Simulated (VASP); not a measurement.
# MoW (Pm-3m) in VASP: further runs

The runs below take MoW through single point, relaxation of cell and atoms, with PBE.

All numbers are computed with VASP 6.6.1; they aren't measurements. Logs are shortened: lines on timing, memory, paths and dates and some standing lists are left out, and cuts for length are marked.

**1. The crystal as given**

The structure is cubic, space group Pm-3m (No. 221). Conventional cell: a = 3.172 Å, b = 3.172 Å, c = 3.172 Å, α = 90.00°, β = 90.00°, γ = 90.00°. Around Mo (site symmetry m-3m) lie 8 W at 2.75 Å. Around W (site symmetry m-3m) lie 8 Mo at 2.75 Å.

The cell was built by a generator and needn't be a form met in nature.

**2. Single point, PBE**

Contents of INCAR:

```
SYSTEM = MoW
PREC     = Accurate       ! precision mode
ENCUT    = 520            ! plane-wave cutoff, eV
EDIFF    = 1E-6           ! SCF threshold, eV
ISMEAR   = 0              ! smearing method
SIGMA    = 0.1            ! smearing width, eV
LREAL    = .FALSE.        ! projectors in reciprocal space
LASPH    = .TRUE.         ! aspherical terms in the spheres
NELM     = 100            ! most SCF steps
ALGO     = Normal         ! electronic algorithm
ISIF     = 2              ! what is computed and relaxed
LWAVE    = .FALSE.        ! write WAVECAR
LCHARG   = .TRUE.         ! write CHGCAR
GGA      = PE             ! functional
LELF     = .TRUE.         ! ELF
LVHAR    = .TRUE.       
NBANDS   = 21             ! bands
```

Contents of KPOINTS:

```
Automatic mesh
0
G
  18 18 18
  0 0 0
```

Contents of POSCAR:

```
MoW
1.0
    3.1717497085      0.0000000000      0.0000000000
    0.0000000000      3.1717497085      0.0000000000
    0.0000000000      0.0000000000      3.1717497085
Mo W
1 1
Direct
    0.5000000000      0.5000000000      0.5000000000
    0.0000000000      0.0000000000      0.0000000000
```

Potentials or basis: VASP PAW PBE potentials, release 64 (Mo_sv, W_sv).

Started as:

```console
> cat potpaw_PBE.64/Mo_sv/POTCAR potpaw_PBE.64/W_sv/POTCAR > POTCAR
> mpirun -np 1 vasp_std > vasp.out
```

OUTCAR:

```text
SYSTEM = MoW
   PREC = Accurate
   ENCUT = 520
   EDIFF = 1E-6
   ISMEAR = 0
   LREAL = .FALSE.
   LASPH = .TRUE.
   NELM = 100
   ISIF = 2
   GGA = PE

 ion  position               nearest neighbor table
   1  0.500  0.500  0.500-   2 2.75   2 2.75   2 2.75   2 2.75   2 2.75   2 2.75   2 2.75   2 2.75

   2  0.000  0.000  0.000-   1 2.75   1 2.75   1 2.75   1 2.75   1 2.75   1 2.75   1 2.75   1 2.75

  LATTYP: Found a simple cubic cell.
 ALAT       =     3.1717497085

  Lattice vectors:

 A1 = (   3.1717497085,   0.0000000000,   0.0000000000)
 A2 = (   0.0000000000,   3.1717497085,   0.0000000000)
 A3 = (   0.0000000000,   0.0000000000,   3.1717497085)

Analysis of symmetry for initial positions (statically):
=====================================================================
 Subroutine PRICEL returns:
 Original cell was already a primitive cell.

 Routine SETGRP: Setting up the symmetry group for a
 simple cubic supercell.

 Subroutine GETGRP returns: Found 48 space group operations
 (whereof 48 operations were pure point group operations)
 out of a pool of 48 trial point group operations.

The static configuration has the point symmetry O_h .

Analysis of symmetry for dynamics (positions and initial velocities):
=====================================================================
 Subroutine PRICEL returns:
 Original cell was already a primitive cell.

 Routine SETGRP: Setting up the symmetry group for a
 simple cubic supercell.

 Subroutine GETGRP returns: Found 48 space group operations
 (whereof 48 operations were pure point group operations)
 out of a pool of 48 trial point group operations.

The dynamic configuration has the point symmetry O_h .

 Subroutine INISYM returns: Found 48 space group operations
 (whereof 48 operations are pure point group operations),
 and found     1 'primitive' translations

----------------------------------------------------------------------------------------

                                     Primitive cell

  volume of cell :      31.9078

  direct lattice vectors                    reciprocal lattice vectors
     3.171749709  0.000000000  0.000000000     0.315283390  0.000000000  0.000000000
     0.000000000  3.171749709  0.000000000     0.000000000  0.315283390  0.000000000
     0.000000000  0.000000000  3.171749709     0.000000000  0.000000000  0.315283390

  length of vectors
     3.171749709  3.171749709  3.171749709     0.315283390  0.315283390  0.315283390

  position of ions in fractional coordinates (direct lattice)
     0.500000000  0.500000000  0.500000000
     0.000000000  0.000000000  0.000000000

  ion indices of the primitive-cell ions
   primitive index   ion index
                 1           1
                 2           2

----------------------------------------------------------------------------------------

 KPOINTS: Automatic mesh

Automatic generation of k-mesh.
 Grid dimensions read from file:
 generate k-points for:   18   18   18

 Generating k-lattice:

  Cartesian coordinates                     Fractional coordinates (reciprocal lattice)
     0.017515744  0.000000000  0.000000000     0.055555556  0.000000000  0.000000000
     0.000000000  0.017515744  0.000000000     0.000000000  0.055555556  0.000000000
     0.000000000  0.000000000  0.017515744     0.000000000  0.000000000  0.055555556

  Length of vectors
     0.017515744  0.017515744  0.017515744

  Shift w.r.t. Gamma in fractional coordinates (k-lattice)
     0.000000000  0.000000000  0.000000000

 Subroutine IBZKPT returns following result:
 ===========================================

 Found    220 irreducible k-points:

 Following reciprocal coordinates:
            Coordinates               Weight
  0.000000  0.000000  0.000000      1.000000
  0.055556  0.000000  0.000000      6.000000
  0.111111  0.000000  0.000000      6.000000
  0.166667  0.000000  0.000000      6.000000
  0.222222  0.000000  0.000000      6.000000
  0.277778  0.000000  0.000000      6.000000
[... 16 lines left out ...]
  0.277778  0.111111  0.000000     24.000000
  0.333333  0.111111  0.000000     24.000000
 [... further k-points ...]
   k-points           NKPTS =    220   k-points in BZ     NKDIM =    220   number of bands    NBANDS=     21
   number of dos      NEDOS =    301   number of ions     NIONS =      2
   total plane-waves  NPLWV =  13824
   dimension x,y,z NGX =    24 NGY =   24 NGZ =   24
   dimension x,y,z NGXF=    48 NGYF=   48 NGZF=   48
   ions per type =               1   1
   NGX,Y,Z   is equivalent  to a cutoff of  12.58, 12.58, 12.58 a.u.
   NGXF,Y,Z  is equivalent  to a cutoff of  25.16, 25.16, 25.16 a.u.
 SYSTEM =  MoW
   PREC   = accura    normal or accurate (medium, high low for compatibility)
   ISTART =      0    job   : 0-new  1-cont  2-samecut
   ICHARG =      2    charge: 1-file 2-atom 10-const
   ISPIN  =      1    spin polarized calculation?
   LNONCOLLINEAR =      F non collinear calculations
   LSORBIT =      F    spin-orbit coupling
   LASPH  =      T    aspherical Exc in radial PAW
   ENCUT  =  520.0 eV  38.22 Ry    6.18 a.u.   5.90  5.90  5.90*2*pi/ulx,y,z
   NELM   =    100;   NELMIN=  2; NELMDL= -5     # of ELM steps
   EDIFF  = 0.1E-05   stopping-criterion for ELM
   LREAL  =      F    real-space projection
   EDIFFG = 0.1E-04   stopping-criterion for IOM
   NSW    =      0    number of steps for IOM
   IBRION =     -1    ionic relax: 0-MD 1-quasi-New 2-CG
   NFREE  =      0    steps in history (QN), initial steepest desc. (CG)
   ISIF   =      2    stress and relaxation
   ISYM   =      2    0-nonsym 1-usesym 2-fastsym
   POTIM  = 0.5000    time-step for ionic-motion
   TEBEG  =    0.0;   TEEND  =   0.0 temperature during run
   PSTRESS=    0.0 pullay stress
   NELECT =      28.0000    total number of electrons
   NUPDOWN=      -1.0000    fix difference up-down
   EMIN   =  10.00;   EMAX   =-10.00  energy-range for DOS
   EFERMI =   0.00;   METHOD = LEGACY
   ISMEAR =     0;   SIGMA  =   0.10  broadening in eV -4-tet -1-fermi 0-gaus
   EFERMI_NEDOS =   21; number of points for ismear=-14 and -15
   IALGO  =     38    algorithm
   IMIX   =      4    mixing-type and parameters
     AMIX     =   0.40;   BMIX     =  1.00
     AMIX_MAG =   1.60;   BMIX_MAG =  1.00
  volume/ion in A,a.u.               =      15.95       107.66
  Fermi-wavevector in a.u.,A,eV,Ry     =   1.567335  2.961834 33.423258  2.456540
  Thomas-Fermi vector in A             =   2.669530
   LORBIT       =      0    0 simple, 1 ext, 2 COOP (PROOUT), +10 PAW based schemes
   GGA     = PE    functional components
   LHFCALC =     F    Hartree Fock is set to
   AEXX    =    0.0000 exact exchange contribution
   IVDW    =     0    specifies the selected vdW correction
   LEPSILON=     F    determine dielectric tensor
   LRPA    =     F    only Hartree local field effects (RPA)
 non-spin polarized calculation
 Gauss-broadening in eV      SIGMA  =   0.10
  energy-cutoff  :      520.00
  volume of cell :       31.91
 maximum number of plane-waves:       912
 NGX is ok and might be reduce to    24
   NGX = 11   NGY = 11   NGZ = 11

 number of electron      28.0000003 magnetization

 Free energy of the ion-electron system (eV)
  ---------------------------------------------------
  ext. energy  EPLUGINS =         0.00000000
  ---------------------------------------------------
  free energy    TOTEN  =       -23.91085661 eV

  energy without entropy =      -23.90454967  energy(sigma->0) =      -23.90770314

 E-fermi :  11.8034     XC(G=0): -13.4434

 val. band max:       11.8014230074   @ k =   0.2778   0.1111   0.0556
 cond. band min:      11.8064960750   @ k =   0.5000   0.1111   0.0000
 fundamental gap:      0.0050730675
 Fermi energy:        11.8033685694

 k-point     1 :       0.0000    0.0000    0.0000
  band No.  band energies     occupation
      1     -62.3879      2.00000
      2     -49.1712      2.00000
      3     -26.5460      2.00000
      4     -26.5460      2.00000
      5     -26.5460      2.00000
      6     -23.1032      2.00000
[... 13 lines left out ...]
     20      20.3586      0.00000
     21      20.3586      0.00000

 k-point     2 :       0.0556    0.0000    0.0000
  band No.  band energies     occupation
      1     -62.3877      2.00000
      2     -49.1708      2.00000
      3     -26.5510      2.00000
      4     -26.5440      2.00000
      5     -26.5440      2.00000
      6     -23.1132      2.00000
[... 13 lines left out ...]
     20      20.1356      0.00000
     21      20.7043      0.00000

 k-point     3 :       0.1111    0.0000    0.0000
  band No.  band energies     occupation
      1     -62.3869      2.00000
      2     -49.1695      2.00000
      3     -26.5653      2.00000
      4     -26.5383      2.00000
      5     -26.5383      2.00000
      6     -23.1419      2.00000
[... 13 lines left out ...]
     20      19.5443      0.00000
     21      21.5583      0.00000

 k-point     4 :       0.1667    0.0000    0.0000
  band No.  band energies     occupation
      1     -62.3857      2.00000
      2     -49.1675      2.00000
      3     -26.5872      2.00000
      4     -26.5295      2.00000
      5     -26.5295      2.00000
      6     -23.1858      2.00000
[... 13 lines left out ...]
     20      18.7419      0.00000
     21      22.6774      0.00000

 k-point     5 :       0.2222    0.0000    0.0000
  band No.  band energies     occupation
      1     -62.3841      2.00000
      2     -49.1650      2.00000
      3     -26.6138      2.00000
      4     -26.5187      2.00000
      5     -26.5187      2.00000
      6     -23.2392      2.00000
[... 13 lines left out ...]
     20      17.8689      0.00000
     21      23.9397      0.00000
[... 382 lines left out ...]
     20      19.6084      0.00000
     21      21.8534      0.00000

 k-point    22 :       0.2222    0.1111    0.0000
  band No.  band energies     occupation
      1     -62.3831      2.00000
      2     -49.1630      2.00000
      3     -26.6205      2.00000
      4     -26.5383      2.00000
      5     -26.5130      2.00000
      6     -23.2463      2.00000
[... 13 lines left out ...]
     20      18.6919      0.00000
     21      22.9458      0.00000

 k-point    23 :       0.2778    0.1111    0.0000
  band No.  band energies     occupation
      1     -62.3815      2.00000
      2     -49.1603      2.00000
      3     -26.6493      2.00000
      4     -26.5324      2.00000
      5     -26.5023      2.00000
      6     -23.2940      2.00000
[... 13 lines left out ...]
     20      17.7562      0.00000
     21      24.0709      0.00000

 k-point    24 :       0.3333    0.1111    0.0000
  band No.  band energies     occupation
      1     -62.3799      2.00000
      2     -49.1577      2.00000
      3     -26.6764      2.00000
      4     -26.5267      2.00000
      5     -26.4922      2.00000
      6     -23.3386      2.00000
[... 13 lines left out ...]
     20      16.8932      0.00000
     21      25.0556      0.00000

 [... further k-points ...]
[... 5 lines left out ...]
  --------------------------------------------------------------------------------------
  -------------------------------------------------------------------------------------
  Total        0.1055269      0.1055269      0.1055269      0.0000000      0.0000000      0.0000000
  in kB        5.2987932      5.2987932      5.2987932      0.0000000      0.0000000      0.0000000
  external PRESSURE =       5.2987932 kB  Pullay stress =       0.0000000 kB

 VOLUME and BASIS-vectors are now :
 -----------------------------------------------------------------------------
  energy-cutoff  :      520.00
  volume of cell :       31.91
      direct lattice vectors                 reciprocal lattice vectors
     3.171749709  0.000000000  0.000000000     0.315283390  0.000000000  0.000000000
     0.000000000  3.171749709  0.000000000     0.000000000  0.315283390  0.000000000
     0.000000000  0.000000000  3.171749709     0.000000000  0.000000000  0.315283390

 POSITION                                       TOTAL-FORCE (eV/Angst)
 -----------------------------------------------------------------------------------
      1.58587      1.58587      1.58587         0.000000      0.000000      0.000000
      0.00000      0.00000      0.00000         0.000000      0.000000      0.000000
 -----------------------------------------------------------------------------------
    total drift:                                0.000000      0.000000     -0.000000

  FREE ENERGIE OF THE ION-ELECTRON SYSTEM (eV)
  ---------------------------------------------------
  free  energy   TOTEN  =       -23.9108566121 eV

  energy  without entropy=      -23.9045496698  energy(sigma->0) =      -23.90770314
```

Run time: 81 s. Hardware: 1 thread of Intel Xeon Platinum 8259CL at 2.50GHz (Skylake/Cascade Lake), shared host; peak memory 0.26 GiB.

Results:

```
Free energy            : -23.9109 eV
Pressure               : 0.5 GPa
Band gap on the k mesh : none (metal or under the smearing width)
```

The run has no spin-orbit coupling, so splittings on W are missing.

**3. Relaxation of cell and atoms, PBE**

Contents of INCAR:

```
ALGO = Normal
EDIFF = 1E-6
EDIFFG = -0.01
ENCUT = 600
GGA = PE
IBRION = 2
ISIF = 3
ISMEAR = 0
LASPH = T
LCHARG = F
LREAL = F
LWAVE = F
NELM = 100
NSW = 100
PREC = Accurate
SIGMA = 0.1
```

Contents of KPOINTS:

```
k-points
0
Gamma
  18 18 18
```

Contents of POSCAR:

```
MoW
1.0
    3.1708475029      0.0000000000      0.0000000000
    0.0000000000      3.1708475029      0.0000000000
    0.0000000000      0.0000000000      3.1708475029
Mo W
1 1
Direct
    0.5000000000      0.5000000000      0.5000000000
    0.0000000000      0.0000000000      0.0000000000
```

Potentials or basis: VASP PAW PBE potentials, release 64 (Mo_sv, W_sv).

Started as:

```console
> cat potpaw_PBE.64/Mo_sv/POTCAR potpaw_PBE.64/W_sv/POTCAR > POTCAR
> mpirun -np 1 vasp_std > vasp.out
```

It took 5.9 min on 1 thread of Intel Xeon Platinum 8259CL at 2.50GHz (Skylake/Cascade Lake), shared host; peak memory 0.3 GiB.

It converged, with:

```
Free energy                            : -23.9112 eV
Relaxed volume                         : 15.98 Å³/atom
Relaxed cell                           : a = 3.174 Å, b = 3.174 Å, c = 3.174 Å, α = 90.00°, β = 90.00°, γ = 90.00°
Space group after relaxing (to 0.05 Å) : Pm-3m (No. 221)
Energy gained by relaxing              : 0.1 meV/atom
Ionic steps                            : 3
Pressure after relaxing                : 0.0 GPa
Band gap on the k mesh                 : none (metal or under the smearing width)
```

The path:
```tsv
step	energy change (eV)	largest force (eV/Å)	pressure (GPa)	volume (Å³)
1	0.0000	0.0000	0.75	31.88
2	0.0017	0.0000	-2.23	32.23
3	-0.0002	0.0000	0.00	31.96
```

Final structure:
```yaml
crystal:
  lattice:
    - [3.17357, 0.00000, 0.00000]
    - [0.00000, 3.17357, 0.00000]
    - [0.00000, 0.00000, 3.17357]
  atoms:
    - { symbol: Mo, position: [0.50000, 0.50000, 0.50000] }
    - { symbol: W, position: [0.00000, 0.00000, 0.00000] }
```

Levels at points of the mesh, in eV from the Fermi level:
```csv
k point,band 12,band 13,band 14,band 15,band 16,band 17
"(0.00, 0.00, 0.00)",-1.27,-1.27,-1.27,1.92,1.92,4.48
"(0.50, 0.00, 0.00)",-2.62,-0.70,-0.70,-0.40,-0.40,0.84
"(0.50, 0.50, 0.00)",-3.40,1.10,1.10,1.84,1.96,2.28
"(0.50, 0.50, 0.50)",-2.66,-2.66,-2.66,2.41,2.41,3.24
```

(Part 1 of 3 ends here.)
